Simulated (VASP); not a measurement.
VASP runs on SrTiO3 (space group Pm-3m) share one base input (LDA (Ceperley-Alder, Perdew-Zunger), plane waves, VASP's LDA PAW potentials (set 64)) and change the settings named in each case.

**INCAR**
```
# general
SYSTEM =SrTiO3
PREC   =Accurate
ENCUT  =400
LREAL  =.FALSE.
LASPH  =.TRUE.

# electronic loop
EDIFF  =1E-6
NELM   =100
ALGO   =Normal
LMAXMIX=4

# smearing
ISMEAR =-1
SIGMA  =0.01

# ions
ISIF   =2

# output
LWAVE  =.FALSE.
LCHARG =.FALSE.
```

**KPOINTS**
```
Automatic mesh
0
Gamma
6 6 6
0 0 0
```

**POSCAR**
```
SrTiO3
3.9050
  1.0000000000   0.0000000000   0.0000000000
  0.0000000000   1.0000000000   0.0000000000
  0.0000000000   0.0000000000   1.0000000000
Sr Ti O
1 1 3
Cartesian
  0.0000000000   0.0000000000   0.0000000000
  0.5000000000   0.5000000000   0.5000000000
  0.5000000000   0.0000000000   0.5000000000
  0.0000000000   0.5000000000   0.5000000000
  0.5000000000   0.5000000000   0.0000000000
```

POTCAR, in this order: Sr_sv Ti_sv O (LDA.64 set). Program: vasp_std.

```json
[
 {"change": "base run", "E(σ→0) (eV/atom)": "-8.8384", "pressure (GPa)": "-11.36"},
 {"change": "GGA = PS, POTCAR Sr_sv Ti_sv O (PBE.64 set)", "E(σ→0) (eV/atom)": "-8.4108", "pressure (GPa)": "-6.59"},
 {"change": "GGA_COMPAT = .FALSE., LNONCOLLINEAR = .TRUE., LSORBIT = .TRUE., MAGMOM = 0.0 0.0 0.0 0.0 0.0 0.0 0.0 0.0 0.0 0.0 0.0 0.0 0.0 0.0 0.0, program vasp_ncl", "E(σ→0) (eV/atom)": "-8.8588", "pressure (GPa)": "(withheld)"},
 {"change": "KPOINTS 3×3×3 Γ-centred mesh", "E(σ→0) (eV/atom)": "-8.8150", "pressure (GPa)": "-11.20"},
 {"change": "LDAU = .TRUE., LDAUJ = 0 0 0, LDAUL = -1 2 -1, LDAUTYPE = 2, LDAUU = 0 7.0 0", "E(σ→0) (eV/atom)": "-7.8939", "pressure (GPa)": "-4.24"}
]
```

**Question.** Complete the blanks.

**Answer.** 
- GGA_COMPAT = .FALSE., LNONCOLLINEAR = .TRUE., LSORBIT = .TRUE., MAGMOM = 0.0 0.0 0.0 0.0 0.0 0.0 0.0 0.0 0.0 0.0 0.0 0.0 0.0 0.0 0.0, program vasp_ncl, pressure (GPa): -11.30

Energies of different potentials or functionals have different zeros.  At 400 eV the pressure can carry a Pulay error.

Left out are runs that ran out of time, are held back, or changed the cell or the kind of run, fixed moments of cells without a moment, rows past the twelfth, gaps on odd meshes, pressures of charged cells and columns that move by less than the noise.

The structure is a typed SrTiO3 crystal (Pm-3m). The cell was not relaxed at this level.
